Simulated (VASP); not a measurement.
Pd9C8 (an interface model): single point with PBEsol

Crystal: Pd9C8 (an interface model).

```
CELL_PARAMETERS angstrom
4.91738 0.00000 0.00000
-2.45869 4.25857 0.00000
0.00000 0.00000 21.67424
ATOMIC_POSITIONS crystal
Pd 0.33333 0.66667 0.32296
Pd 0.00000 0.00000 0.32296
Pd 0.66667 0.33333 0.32296
Pd 0.32728 0.32728 0.42224
Pd 0.00605 0.66667 0.42224
Pd 0.66667 0.00605 0.42224
Pd 0.33333 0.00000 0.52548
Pd 0.00000 0.33333 0.52548
Pd 0.66667 0.66667 0.51791
C 0.83280 0.99907 0.63643
C 0.83294 0.50053 0.63643
C 0.33333 0.00000 0.63427
C 0.33426 0.50040 0.63643
C 0.99907 0.83280 0.63643
C 0.00000 0.33333 0.63427
C 0.50053 0.83294 0.63643
C 0.50040 0.33426 0.63643
```

The cell was built by a generator and needn't be a form met in nature.

| Property | Result |
| --- | --- |
| Program | VASP 6.6.1 |
| Task | single point |
| Functional | PBEsol |
| Potentials or basis | VASP PAW PBE potentials, release 64 (Pd, C) |
| Cutoff | 520 eV |
| k mesh | 9 × 9 × 1 |
| Occupations | methfessel-paxton, width 0.1 eV |
| Spin | no spin polarisation |

```yaml
Largest_force: 0.018 eV/Å
Band_gap_on_the_k_mesh: none (metal or under the smearing width)
```

Forces on the atoms (eV/Å):
```
Pd  -0.013  0.000  0.009
Pd   0.007  0.011  0.009
Pd   0.007 -0.011  0.009
Pd  -0.001 -0.001 -0.007
Pd   0.001  0.000 -0.007
Pd  -0.001  0.001 -0.007
Pd   0.000  0.000 -0.005
Pd   0.000  0.000 -0.005
Pd   0.000  0.000 -0.018
C   -0.001  0.002  0.005
C    0.002  0.000  0.005
C    0.000  0.000 -0.004
C   -0.001 -0.001  0.005
C    0.002  0.000  0.005
C    0.000  0.000 -0.004
C   -0.001  0.001  0.005
C   -0.001 -0.002  0.005
```

Levels at points of the mesh, in eV from the Fermi level:
```csv
k point,band 57,band 58,band 59,band 60,band 61,band 62,band 63,band 64,band 65,band 66
"(0.00, 0.00, 0.00)",-0.33,-0.33,-0.17,-0.17,-0.07,-0.07,-0.07,0.67,1.35,1.43
```

Wall time 16 min on 1 thread of Intel(R) Xeon(R) 6975P-C (Granite Rapids), on a shared host, peak memory 0.69 GiB.

Caveat: the PAW data sets were made with another functional, which shifts forces and pressure a little.
